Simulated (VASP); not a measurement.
Calculation: LDA (Ceperley-Alder, Perdew-Zunger), VASP's LDA PAW potentials (set 64) (plane waves; VASP). For the first row: Settings: 400 eV cut-off, 13×13×6 Γ-centred mesh, tetrahedra with Blöchl corrections, potentials Cr_pv Se.

```csv
system,energy (eV/atom)
CrSe₂ (space group P-3m1),-6.6990
Cr (bcc),-10.6293
Se (trig),-4.1591
```

The references are the elements' solids at the same level; no temperature or zero-point terms are added. The CrSe₂ run ended without magnetic moments, at a = 3.147 Å; a magnetic state may lie lower and would make the formation energy more negative.

Q: What is the formation energy per atom of CrSe$_{2}$ in this non-magnetic state?

A: The references average (1×(-10.6293) + 2×(-4.1591))/3 = -6.3158 eV, so the formation energy is -6.6990 − (-6.3158) = -0.383 eV/atom.
